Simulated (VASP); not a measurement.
These are PBE GGA, VASP's PBE PAW potentials (set 64) (plane waves; VASP) values and carry that method's errors.

VASP ran on this input.

### KPOINTS
```
Automatic mesh
0
G
4 4 1
0.5 0.5 0.5
```

File POSCAR:
```
MnSb
1
    3.8859590000     0.0000000000     0.0000000000
   -1.9429800000     3.3653400000     0.0000000000
    0.0000000000     0.0000000000    13.1097740000
Mn Sb
4 4
Direct
  0.3333330000   0.6666670000   0.1250000000
  0.6666670000   0.3333330000   0.6250000000
  0.6666670000   0.3333330000   0.8750000000
  0.3333330000   0.6666670000   0.3750000000
  0.0000000000   0.0000000000   0.0000000000
  0.0000000000   0.0000000000   0.5000000000
  0.3333330000   0.6666670000   0.7500000000
  0.6666670000   0.3333330000   0.2500000000
```

### INCAR
```
# general
SYSTEM =MnSb
PREC   =Accurate
ENCUT  =300   # plane-wave cut-off (eV)
LREAL  =.FALSE.   # projection in real space or not
LASPH  =.TRUE.   # aspherical one-centre terms

# electronic loop
EDIFF  =1E-6
NELM   =100
ALGO   =Normal   # blocked Davidson
LMAXMIX=4

# smearing
ISMEAR =1
SIGMA  =0.136

# functional
GGA    =PE

# spin
ISPIN  =2   # spin-polarised
MAGMOM =4*4.0 4*0.0

# ions
ISIF   =2

# output
LWAVE  =.FALSE.
LCHARG =.FALSE.
LORBIT =11   # lm-projected
```

POTCAR, in this order: Mn_pv Sb (PBE.64 set). Program: vasp_std.

Output

**OSZICAR**
```
       N       E                     dE             d eps       ncg     rms          rms(c)
DAV:   1     0.556264005351E+03    0.55626E+03   -0.28621E+04  1424   0.978E+02
DAV:   2    -0.145999553798E+02   -0.57086E+03   -0.53858E+03  1384   0.328E+02
DAV:   3    -0.547494864158E+02   -0.40150E+02   -0.39082E+02  1406   0.962E+01
DAV:   4    -0.557733341702E+02   -0.10238E+01   -0.10198E+01  1370   0.140E+01
DAV:   5    -0.557902005400E+02   -0.16866E-01   -0.16862E-01  1391   0.223E+00    0.202E+01
DAV:   6    -0.569541350516E+02   -0.11639E+01   -0.63936E+01  1366   0.547E+01    0.294E+01
DAV:   7    -0.512887397238E+02    0.56654E+01   -0.23032E+01  1284   0.374E+01    0.936E+00
DAV:   8    -0.517228313511E+02   -0.43409E+00   -0.15201E+00  1310   0.490E+00    0.441E+00
DAV:   9    -0.517197409245E+02    0.30904E-02   -0.54551E-01  1328   0.434E+00    0.215E+00
DAV:  10    -0.517269948053E+02   -0.72539E-02   -0.52266E-02  1295   0.121E+00    0.131E+00
DAV:  11    -0.517289576405E+02   -0.19628E-02   -0.63822E-03  1339   0.533E-01    0.638E-01
DAV:  12    -0.517308751863E+02   -0.19175E-02   -0.60488E-03  1342   0.445E-01    0.208E-01
DAV:  13    -0.517309433031E+02   -0.68117E-04   -0.73737E-04  1418   0.114E-01    0.177E-01
DAV:  14    -0.517309201437E+02    0.23159E-04   -0.39686E-05  1200   0.292E-02    0.967E-02
DAV:  15    -0.517309599012E+02   -0.39757E-04   -0.11184E-04  1325   0.618E-02    0.434E-02
DAV:  16    -0.517309680662E+02   -0.81650E-05   -0.21533E-05  1185   0.203E-02    0.181E-02
DAV:  17    -0.517309691073E+02   -0.10411E-05   -0.13014E-06   765   0.566E-03    0.953E-03
DAV:  18    -0.517309690858E+02    0.21568E-07   -0.62276E-07   642   0.380E-03
   1 F= -.51730969E+02 E0= -.51725541E+02  d E =-.162834E-01  mag=    14.8062
```

**OUTCAR**
```
------------------------ aborting loop because EDIFF is reached ----------------------------------------
  FORCE on cell =-STRESS in cart. coord.  units (eV):
  Direction    XX          YY          ZZ          XY          YZ          ZX
  --------------------------------------------------------------------------------------
  Total        0.9254555      0.9254560     -2.9127089     -0.0000001      0.0000000      0.0000000
  in kB        8.6485594      8.6485635    -27.2198229     -0.0000013      0.0000000      0.0000000
  external PRESSURE =      -3.3075667 kB  Pullay stress =       0.0000000 kB
  volume of cell :      171.44
      direct lattice vectors                 reciprocal lattice vectors
     3.885959000  0.000000000  0.000000000     0.257336735  0.148573436  0.000000000
    -1.942980000  3.365340000  0.000000000     0.000000000  0.297146796  0.000000000
     0.000000000  0.000000000 13.109774000     0.000000000  0.000000000  0.076278966
 POSITION                                       TOTAL-FORCE (eV/Angst)
 -----------------------------------------------------------------------------------
     -0.00000      2.24356      1.63872         0.000000      0.000000      0.200767
      1.94298      1.12178      8.19361        -0.000000      0.000000      0.200767
      1.94298      1.12178     11.47105        -0.000000     -0.000000     -0.200767
     -0.00000      2.24356      4.91617        -0.000000      0.000000     -0.200767
      0.00000      0.00000      0.00000         0.000000     -0.000000      0.000000
      0.00000      0.00000      6.55489         0.000000     -0.000000      0.000000
     -0.00000      2.24356      9.83233         0.000000     -0.000000      0.000000
      1.94298      1.12178      3.27744         0.000000      0.000000      0.000000
 -----------------------------------------------------------------------------------
    total drift:                               -0.001300      0.000440      0.000005
  FREE ENERGIE OF THE ION-ELECTRON SYSTEM (eV)
  ---------------------------------------------------
  free  energy   TOTEN  =       -51.7309690858 eV

  energy  without entropy=      -51.7146856709  energy(sigma->0) =      -51.72554128

 total charge

# of ion       s       p       d       tot
------------------------------------------
    1        0.280   6.194   5.008  11.482
    2        0.280   6.194   5.008  11.482
    3        0.280   6.194   5.008  11.482
    4        0.280   6.194   5.008  11.482
    5        1.143   1.297   0.039   2.480
    6        1.143   1.297   0.039   2.480
    7        1.143   1.295   0.039   2.477
    8        1.143   1.295   0.039   2.477
--------------------------------------------------
tot          5.692  29.959  20.190  55.840

 magnetization (x)

# of ion       s       p       d       tot
------------------------------------------
    1        0.065   0.033   3.544   3.642
    2        0.065   0.033   3.544   3.642
    3        0.065   0.033   3.544   3.642
    4        0.065   0.033   3.544   3.642
    5        0.014  -0.123   0.012  -0.097
    6        0.014  -0.123   0.012  -0.097
    7        0.014  -0.122   0.006  -0.101
    8        0.014  -0.122   0.006  -0.101
--------------------------------------------------
tot          0.317  -0.356  14.211  14.172
```
(Selected blocks of OUTCAR.)

At this cut-off the stress carries a Pulay error, which pulls relaxed volumes low. The moments were started parallel, and other spin orders were not tried in this run.

The structure was generated: MnSb was put into an ordered model structure, which need not be its known phase. The cell was not relaxed at this level. The k-mesh is coarse (spacing up to 0.48 per Å, 2π included), so the numbers may not be converged in it.
